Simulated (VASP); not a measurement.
# MgPbS2 (CuAu-ordered zincblende type (invented)) (P-4m2) in VASP: notebook

Runs on MgPbS2 (CuAu-ordered zincblende type (invented)). Level: LDA. Tasks: single point, relaxation of cell and atoms.

Everything below comes from runs of VASP 6.6.1. Logs are shortened: lines on timing, memory, paths and dates and some standing lists are left out, and cuts for length are marked.

### Step 1. The cell of the first run

The structure is tetragonal, space group P-4m2 (No. 115). Conventional cell: a = 4.042 Å, b = 4.042 Å, c = 5.716 Å, α = 90.00°, β = 90.00°, γ = 90.00°. Within 3.3 Å of Mg (site symmetry -4m2) lie 4 S at 2.48 Å. Within 3.3 Å of Pb (site symmetry -4m2) lie 4 S at 2.48 Å. Within 3.3 Å of S (site symmetry 2mm) lie 2 Mg at 2.48 Å and 2 Pb at 2.48 Å.

### Step 2. Single point, LDA

The input, INCAR:

```
PREC = Accurate ; ENCUT = 520
EDIFF = 1E-6 ; ISMEAR = 0
SIGMA = 0.1 ; LREAL = F
LASPH = T ; NELM = 60
ALGO = Normal ; ISIF = 2
LWAVE = F ; LCHARG = F
GGA = CA ; NBANDS = 22
```

The input, KPOINTS:

```
Automatic mesh
0
Gamma
  4 4 4
```

The input, POSCAR:

```
MgPbS2
1.0
    4.0416600000      0.0000000000      0.0000000000
    0.0000000000      4.0416600000      0.0000000000
    0.0000000000      0.0000000000      5.7157700000
Mg Pb S
1 1 2
Direct
    0.0000000000      0.0000000000      0.0000000000
    0.5000000000      0.5000000000      0.5000000000
    0.0000000000      0.5000000000      0.2500000000
    0.5000000000      0.0000000000      0.7500000000
```

Potentials or basis: VASP PAW LDA potentials, release 64 (Mg, Pb_d, S).

Launch:

```sh
$ cat potpaw_LDA.64/Mg/POTCAR potpaw_LDA.64/Pb_d/POTCAR potpaw_LDA.64/S/POTCAR > POTCAR
$ mpirun -np 1 vasp_std > vasp.out
```

OUTCAR:

```text
PREC = Accurate
   ENCUT = 520
   EDIFF = 1E-6
   ISMEAR = 0
   LREAL = F
   LASPH = T
   NELM = 60
   ISIF = 2
   GGA = CA

 ion  position               nearest neighbor table
   1  0.000  0.000  0.000-   3 2.48   4 2.48   3 2.48   4 2.48
   2  0.500  0.500  0.500-   3 2.48   4 2.48   4 2.48   3 2.48
   3  0.000  0.500  0.250-   1 2.48   2 2.48   1 2.48   2 2.48
   4  0.500  0.000  0.750-   1 2.48   2 2.48   2 2.48   1 2.48

  LATTYP: Found a simple tetragonal cell.
 ALAT       =     4.0416600000
 C/A-ratio  =     1.4142134667

  Lattice vectors:

 A1 = (   4.0416600000,   0.0000000000,   0.0000000000)
 A2 = (   0.0000000000,   4.0416600000,   0.0000000000)
 A3 = (   0.0000000000,   0.0000000000,   5.7157700000)

Analysis of symmetry for initial positions (statically):
=====================================================================
 Subroutine PRICEL returns:
 Original cell was already a primitive cell.

 Routine SETGRP: Setting up the symmetry group for a
 simple tetragonal supercell.

 Subroutine GETGRP returns: Found  8 space group operations
 (whereof  8 operations were pure point group operations)
 out of a pool of 16 trial point group operations.

The static configuration has the point symmetry D_2d.

Analysis of symmetry for dynamics (positions and initial velocities):
=====================================================================
 Subroutine PRICEL returns:
 Original cell was already a primitive cell.

 Routine SETGRP: Setting up the symmetry group for a
 simple tetragonal supercell.

 Subroutine GETGRP returns: Found  8 space group operations
 (whereof  8 operations were pure point group operations)
 out of a pool of 16 trial point group operations.

The dynamic configuration has the point symmetry D_2d.

 Subroutine INISYM returns: Found  8 space group operations
 (whereof  8 operations are pure point group operations),
 and found     1 'primitive' translations

----------------------------------------------------------------------------------------

                                     Primitive cell

  volume of cell :      93.3672

  direct lattice vectors                    reciprocal lattice vectors
     4.041660000  0.000000000  0.000000000     0.247423089  0.000000000  0.000000000
     0.000000000  4.041660000  0.000000000     0.000000000  0.247423089  0.000000000
     0.000000000  0.000000000  5.715770000     0.000000000  0.000000000  0.174954556

  length of vectors
     4.041660000  4.041660000  5.715770000     0.247423089  0.247423089  0.174954556

  position of ions in fractional coordinates (direct lattice)
     0.000000000  0.000000000  0.000000000
     0.500000000  0.500000000  0.500000000
     0.000000000  0.500000000  0.250000000
     0.500000000  0.000000000  0.750000000

  ion indices of the primitive-cell ions
   primitive index   ion index
                 1           1
                 2           2
                 3           3
                 4           4

----------------------------------------------------------------------------------------

 KPOINTS: Automatic mesh

Automatic generation of k-mesh.
 Grid dimensions read from file:
 generate k-points for:    4    4    4

 Generating k-lattice:

  Cartesian coordinates                     Fractional coordinates (reciprocal lattice)
     0.061855772  0.000000000  0.000000000     0.250000000  0.000000000  0.000000000
     0.000000000  0.061855772  0.000000000     0.000000000  0.250000000  0.000000000
     0.000000000  0.000000000  0.043738639     0.000000000  0.000000000  0.250000000

  Length of vectors
     0.061855772  0.061855772  0.043738639

  Shift w.r.t. Gamma in fractional coordinates (k-lattice)
     0.000000000  0.000000000  0.000000000

 Subroutine IBZKPT returns following result:
 ===========================================

 Found     18 irreducible k-points:

 Following reciprocal coordinates:
            Coordinates               Weight
  0.000000  0.000000  0.000000      1.000000
  0.250000  0.000000  0.000000      4.000000
  0.500000  0.000000  0.000000      2.000000
  0.250000  0.250000  0.000000      4.000000
  0.500000  0.250000  0.000000      4.000000
  0.500000  0.500000  0.000000      1.000000
[... 10 lines left out ...]
  0.500000  0.250000  0.500000      4.000000
  0.500000  0.500000  0.500000      1.000000
   k-points           NKPTS =     18   k-points in BZ     NKDIM =     18   number of bands    NBANDS=     22
   number of dos      NEDOS =    301   number of ions     NIONS =      4
   total plane-waves  NPLWV =  43200
   dimension x,y,z NGX =    30 NGY =   30 NGZ =   48
   dimension x,y,z NGXF=    60 NGYF=   60 NGZF=   96
   ions per type =               1   1   2
   NGX,Y,Z   is equivalent  to a cutoff of  12.34, 12.34, 13.96 a.u.
   NGXF,Y,Z  is equivalent  to a cutoff of  24.68, 24.68, 27.92 a.u.
 SYSTEM =  unknown system
   PREC   = accura    normal or accurate (medium, high low for compatibility)
[... 39 lines left out ...]
 non-spin polarized calculation
 Gauss-broadening in eV      SIGMA  =   0.10
  energy-cutoff  :      520.00
  volume of cell :       93.37
 maximum number of plane-waves:      2566
   NGX = 15   NGY = 15   NGZ = 21

 number of electron      28.0000003 magnetization

 Free energy of the ion-electron system (eV)
  ---------------------------------------------------
  ext. energy  EPLUGINS =         0.00000000
  ---------------------------------------------------
  free energy    TOTEN  =       -17.09392436 eV

  energy without entropy =      -17.09140902  energy(sigma->0) =      -17.09266669

 E-fermi :   5.6544     XC(G=0):  -9.4832

 val. band max:        5.5632287358   @ k =   0.5000   0.5000   0.2500
 cond. band min:       5.7390337891   @ k =   0.5000   0.5000   0.0000
 fundamental gap:      0.1758050534
 Fermi energy:         5.6543737725

 k-point     1 :       0.0000    0.0000    0.0000
  band No.  band energies     occupation
      1     -12.1576      2.00000
      2     -11.8412      2.00000
      3     -11.8412      2.00000
      4     -11.7116      2.00000
      5     -11.6907      2.00000
      6      -9.7245      2.00000
[... 14 lines left out ...]
     21      13.6891      0.00000
     22      13.7640      0.00000

 k-point     2 :       0.2500    0.0000    0.0000
  band No.  band energies     occupation
      1     -12.1148      2.00000
      2     -11.9276      2.00000
      3     -11.8387      2.00000
      4     -11.7062      2.00000
      5     -11.6905      2.00000
      6      -9.3060      2.00000
[... 14 lines left out ...]
     21      11.9437      0.00000
     22      12.2710      0.00000

 k-point     3 :       0.5000    0.0000    0.0000
  band No.  band energies     occupation
      1     -12.0661      2.00000
      2     -12.0129      2.00000
      3     -11.8362      2.00000
      4     -11.7217      2.00000
      5     -11.6688      2.00000
      6      -8.6465      2.00000
[... 14 lines left out ...]
     21      10.8918      0.00000
     22      12.2659      0.00000

 k-point     4 :       0.2500    0.2500    0.0000
  band No.  band energies     occupation
      1     -12.0824      2.00000
      2     -11.9623      2.00000
      3     -11.8490      2.00000
      4     -11.7240      2.00000
      5     -11.6775      2.00000
      6      -8.9037      2.00000
[... 14 lines left out ...]
     21      10.9308      0.00000
     22      11.2802      0.00000

 k-point     5 :       0.5000    0.2500    0.0000
  band No.  band energies     occupation
      1     -12.0594      2.00000
      2     -12.0153      2.00000
      3     -11.8311      2.00000
      4     -11.7413      2.00000
      5     -11.6603      2.00000
      6      -8.2441      2.00000
[... 267 lines left out ...]
 k-point    16 :       0.2500    0.2500    0.5000
  band No.  band energies     occupation
      1     -12.0883      2.00000
      2     -11.9629      2.00000
      3     -11.8499      2.00000
      4     -11.7238      2.00000
      5     -11.6748      2.00000
      6      -8.7203      2.00000
[... 14 lines left out ...]
     21      10.3234      0.00000
     22      12.1341      0.00000

 k-point    17 :       0.5000    0.2500    0.5000
  band No.  band energies     occupation
      1     -12.0644      2.00000
      2     -12.0176      2.00000
      3     -11.8315      2.00000
      4     -11.7411      2.00000
      5     -11.6577      2.00000
      6      -8.1998      2.00000
[... 14 lines left out ...]
     21      11.0117      0.00000
     22      12.4961      0.00000

 k-point    18 :       0.5000    0.5000    0.5000
  band No.  band energies     occupation
      1     -12.0568      2.00000
      2     -12.0568      2.00000
      3     -11.7898      2.00000
      4     -11.7603      2.00000
      5     -11.6470      2.00000
      6      -7.6487      2.00000
[... 14 lines left out ...]
     21      10.6164      0.00000
     22      13.0309      0.00000

------------------------ aborting loop because EDIFF is reached ----------------------------------------

  FORCE on cell =-STRESS in cart. coord.  units (eV):
  Direction    XX          YY          ZZ          XY          YZ          ZX
  --------------------------------------------------------------------------------------
  -------------------------------------------------------------------------------------
  Total        8.7030213      8.7030213      8.1266900      0.0000000     -0.0000000      0.0000000
  in kB      149.3435017    149.3435017    139.4536792      0.0000000     -0.0000000      0.0000000
  external PRESSURE =     146.0468942 kB  Pullay stress =       0.0000000 kB

 VOLUME and BASIS-vectors are now :
 -----------------------------------------------------------------------------
  energy-cutoff  :      520.00
  volume of cell :       93.37
      direct lattice vectors                 reciprocal lattice vectors
     4.041660000  0.000000000  0.000000000     0.247423089  0.000000000  0.000000000
     0.000000000  4.041660000  0.000000000     0.000000000  0.247423089  0.000000000
     0.000000000  0.000000000  5.715770000     0.000000000  0.000000000  0.174954556

 POSITION                                       TOTAL-FORCE (eV/Angst)
 -----------------------------------------------------------------------------------
      0.00000      0.00000      0.00000         0.000000     -0.000000     -0.000000
      2.02083      2.02083      2.85789         0.000000      0.000000     -0.000000
      0.00000      2.02083      1.42894         0.000000     -0.000000     -3.361296
      2.02083      0.00000      4.28683        -0.000000     -0.000000      3.361296
 -----------------------------------------------------------------------------------
    total drift:                                0.000000      0.000000      0.000000

  FREE ENERGIE OF THE ION-ELECTRON SYSTEM (eV)
  ---------------------------------------------------
  free  energy   TOTEN  =       -17.0939243553 eV

  energy  without entropy=      -17.0914090229  energy(sigma->0) =      -17.09266669
```

Run time: 52 s. Hardware: 1 thread of Intel Xeon Platinum 8124M at 3.00GHz (Skylake/Cascade Lake), shared host; peak memory 0.19 GiB.

Results:

```
Free energy            : -17.0939 eV
Pressure               : 14.6 GPa
Largest force          : 3.361 eV/Å
Band gap on the k mesh : zero (band 14 reaches 6.40 eV, above the bottom of band 15 at 5.52 eV)
```

Forces on the atoms (eV/Å):
```
Mg   0.000  0.000  0.000
Pb   0.000  0.000  0.000
S    0.000  0.000 -3.361
S    0.000  0.000  3.361
```

Stress tensor (GPa, compression positive):
```
14.93  0.00  0.00
 0.00 14.93  0.00
 0.00  0.00 13.95
```

Caveat: the k points lie up to 0.39 Å⁻¹ apart; spin-orbit coupling is left out, which moves the levels of the heavy elements; forces of over 1 eV/Å act on the atoms, so gaps and moduli don't describe the material at rest.

### Step 3. Single point, LDA

This run uses another cell than the first one, of 27.29 Å³/atom, 1.169 times its volume.

The input, INCAR:

```
PREC     = Accurate       # precision mode
ENCUT    = 520            # plane-wave cutoff, eV
EDIFF    = 1E-7           # SCF threshold, eV
ISMEAR   = 0              # smearing method
SIGMA    = 0.01           # smearing width, eV
LREAL    = False          # projectors in reciprocal space
LASPH    = True           # aspherical terms in the spheres
NELM     = 60             # most SCF steps
ALGO     = Normal         # electronic algorithm
ISIF     = 2              # what is computed and relaxed
LWAVE    = False          # write WAVECAR
LCHARG   = False          # write CHGCAR
NBANDS   = 22             # bands
```

The input, KPOINTS:

```
Automatic mesh
0
Gamma
  6 6 6
```

The input, POSCAR:

```
MgPbS2
1.0
    4.1829625869      0.0000000000      0.0000000000
    0.0000000000      4.1829625869      0.0000000000
    0.0000000000      0.0000000000      6.2382284635
Mg Pb S
1 1 2
Direct
    0.0000000000      0.0000000000      0.0000000000
    0.5000000000      0.5000000000      0.5000000000
    0.0000000000      0.5000000000      0.2038676581
    0.5000000000      0.0000000000      0.7961323419
```

Potentials or basis: VASP PAW LDA potentials, release 64 (Mg, Pb_d, S).

Launch:

```sh
$ cat potpaw_LDA.64/Mg/POTCAR potpaw_LDA.64/Pb_d/POTCAR potpaw_LDA.64/S/POTCAR > POTCAR
$ mpirun -np 1 vasp_std > vasp.out
```

Wall time 99 s (1 thread of Intel Xeon Platinum 8124M at 3.00GHz (Skylake/Cascade Lake), shared host); peak memory 0.24 GiB.

It converged, with:

| Quantity | Value |
| --- | --- |
| Free energy | -18.5869 eV |
| Pressure | -0.2 GPa |
| Largest force | 0.025 eV/Å |
| Band gap on the k mesh | 0.72 eV, indirect (least direct gap 1.69 eV) |

Forces on the atoms (eV/Å):
```
Mg   0.000  0.000  0.000
Pb   0.000  0.000  0.000
S    0.000  0.000 -0.025
S    0.000  0.000  0.025
```

Levels at points of the mesh, in eV from the valence-band top:
```csv
k point,band 12,band 13,band 14,band 15,band 16,band 17
"(0.00, 0.00, 0.00)",-2.07,-1.72,-1.72,1.64,2.53,3.14
"(0.50, 0.00, 0.00)",-2.33,-2.12,-0.23,2.08,2.89,3.68
"(0.50, 0.50, 0.00)",-3.22,-2.92,-1.42,0.72,0.72,3.67
"(0.00, 0.00, 0.50)",-2.30,-2.30,-0.47,1.22,3.01,3.55
"(0.50, 0.00, 0.50)",-2.33,-2.07,-1.76,1.35,3.18,3.70
"(0.50, 0.50, 0.50)",-3.51,-3.17,0.00,2.22,2.22,4.31
```

Caveat: spin-orbit coupling is left out, which moves the levels of the heavy elements. A k mesh can miss the band edges.

### Step 4. Relaxation of cell and atoms, LDA

This run uses another cell than the first one, of 27.29 Å³/atom, 1.169 times its volume.

The input, INCAR:

```
SYSTEM = MgPbS2
  PREC = Accurate
  ENCUT = 600
  EDIFF = 1E-6
  ISMEAR = 0
  SIGMA = 0.01
  LREAL = .FALSE.
  LASPH = .TRUE.
  NELM = 80
  ALGO = Normal
  ISIF = 3
  LWAVE = .FALSE.
  LCHARG = .FALSE.
  IBRION = 2
  NSW = 80
  EDIFFG = -0.001
```

The input, KPOINTS:

```
regular mesh
0
G
  6 6 6
  0 0 0
```

The input, POSCAR:

```
MgPbS2
1.0
    4.1829433698      0.0000000000      0.0000000000
    0.0000000000      4.1829433698      0.0000000000
    0.0000000000      0.0000000000      6.2379455832
Mg Pb S
1 1 2
Direct
    0.0000000000      0.0000000000      0.0000000000
    0.5000000000      0.5000000000      0.5000000000
    0.0000000000      0.5000000000      0.2039100649
    0.5000000000      0.0000000000      0.7960899351
```

Launch:

```sh
$ cat potpaw_LDA.64/Mg/POTCAR potpaw_LDA.64/Pb_d/POTCAR potpaw_LDA.64/S/POTCAR > POTCAR
$ mpirun -np 1 vasp_std > vasp.out
```

Wall time 17 min (1 thread of Intel Xeon Platinum 8124M at 3.00GHz (Skylake/Cascade Lake), shared host); peak memory 0.29 GiB.

Results (log left out):

```yaml
Free_energy: -18.5880 eV
Relaxed_volume: 27.19 Å³/atom
Relaxed_cell: a = 4.187 Å, b = 4.187 Å, c = 6.203 Å, α = 90.00°, β = 90.00°, γ = 90.00°
Space_group_after_relaxing_to_0.05_Å: P-4m2 (No. 115)
Energy_gained_by_relaxing: 0.1 meV/atom
Ionic_steps: 27
Pressure_after_relaxing: 0.0 GPa
Band_gap_on_the_k_mesh: 0.69 eV, indirect (least direct gap 1.69 eV)
```

The path:
| step | energy change (eV) | largest force (eV/Å) | pressure (GPa) | volume (Å³) |
| --- | --- | --- | --- | --- |
| 1 | 0.0000 | 0.0272 | -0.19 | 109.15 |
| 2 | -0.0003 | 0.0251 | 0.04 | 108.63 |
| 3 | -0.0003 | 0.0251 | 0.03 | 108.68 |
| 4 | -0.0003 | 0.0246 | 0.02 | 108.70 |
| 5 | -0.0004 | 0.0153 | 0.01 | 108.71 |
| 6 | -0.0004 | 0.0054 | 0.00 | 108.73 |
| 7 | -0.0004 | 0.0029 | -0.01 | 108.72 |
| 8 | -0.0004 | 0.0029 | 0.01 | 108.70 |
| 9 | -0.0004 | 0.0018 | 0.04 | 108.64 |
| 10 | -0.0004 | 0.0015 | 0.05 | 108.62 |
| 11 | -0.0004 | 0.0011 | 0.05 | 108.63 |
| 12 | -0.0005 | 0.0011 | 0.04 | 108.66 |
| 13 | -0.0005 | 0.0007 | 0.02 | 108.71 |
| 14 | -0.0005 | 0.0006 | 0.02 | 108.72 |
| 15 | -0.0005 | 0.0006 | 0.01 | 108.74 |
| 16 | -0.0004 | 0.0001 | -0.01 | 108.78 |
| 17 | -0.0005 | 0.0004 | 0.01 | 108.74 |
| 18 | -0.0005 | 0.0004 | 0.01 | 108.74 |
| 19 | -0.0005 | 0.0012 | 0.00 | 108.75 |
| 20 | -0.0005 | 0.0013 | 0.00 | 108.77 |
| 21 | -0.0005 | 0.0028 | -0.03 | 108.82 |
| 22 | -0.0005 | 0.0020 | -0.02 | 108.79 |
| 23 | -0.0005 | 0.0008 | -0.01 | 108.78 |
| 24 | -0.0005 | 0.0015 | -0.01 | 108.77 |
| 25 | -0.0005 | 0.0015 | -0.01 | 108.77 |
| 26 | -0.0005 | 0.0014 | -0.01 | 108.77 |
| 27 | -0.0005 | 0.0007 | 0.00 | 108.76 |

Final structure:
```
CELL_PARAMETERS angstrom
4.18739 0.00000 0.00000
0.00000 4.18739 0.00000
0.00000 0.00000 6.20274
ATOMIC_POSITIONS crystal
Mg 0.00000 0.00000 0.00000
Pb 0.50000 0.50000 0.50000
S 0.00000 0.50000 0.20292
S 0.50000 0.00000 0.79708
```

Levels at points of the mesh, in eV from the valence-band top:
```tsv
k point	band 11	band 12	band 13	band 14	band 15	band 16	band 17	band 18
(0.00, 0.00, 0.00)	-2.40	-2.09	-1.75	-1.75	1.62	2.49	3.12	3.12
(0.50, 0.00, 0.00)	-3.56	-2.38	-2.16	-0.24	2.06	2.86	3.66	3.69
(0.50, 0.50, 0.00)	-3.25	-3.25	-2.94	-1.45	0.69	0.69	3.67	5.64
(0.00, 0.00, 0.50)	-2.65	-2.34	-2.34	-0.50	1.20	3.00	3.51	3.63
(0.50, 0.00, 0.50)	-2.43	-2.38	-2.11	-1.78	1.35	3.14	3.68	4.00
(0.50, 0.50, 0.50)	-3.55	-3.55	-3.20	0.00	2.22	2.22	4.32	4.38
```

Caveat: spin-orbit coupling is left out, which moves the levels of the heavy elements. A k mesh can miss the band edges.

### Step 5. The runs side by side

| task | cell | k mesh | cutoff (eV) | smearing | gap on the mesh (eV) | pressure (GPa) | largest force (eV/Å) |
| --- | --- | --- | --- | --- | --- | --- | --- |
| single point | a = 4.042, b = 4.042, c = 5.716 Å, 4 atoms | 4 × 4 × 4 | 520 | gaussian 0.1 eV | none | 14.6 | 3.36 |
| single point | a = 4.183, b = 4.183, c = 6.238 Å, 4 atoms | 6 × 6 × 6 | 520 | gaussian 0.01 eV | 0.72 | -0.2 | 0.03 |
| relaxation of cell and atoms | relaxed from a = 4.183, b = 4.183, c = 6.238 Å, 4 atoms | 6 × 6 × 6 | 600 | gaussian 0.01 eV | 0.69 | 0.0 | - |

Alike in all rows: level LDA; potentials or basis VASP PAW LDA potentials, release 64 (Mg, Pb_d, S); no spin polarisation.

Caveats: some runs use coarse meshes; spin-orbit coupling is left out, which moves the levels of the heavy elements; forces of over 1 eV/Å act on the atoms, so gaps and moduli don't describe the material at rest (some runs).

Absolute energies hang on the potentials; compare differences alone.
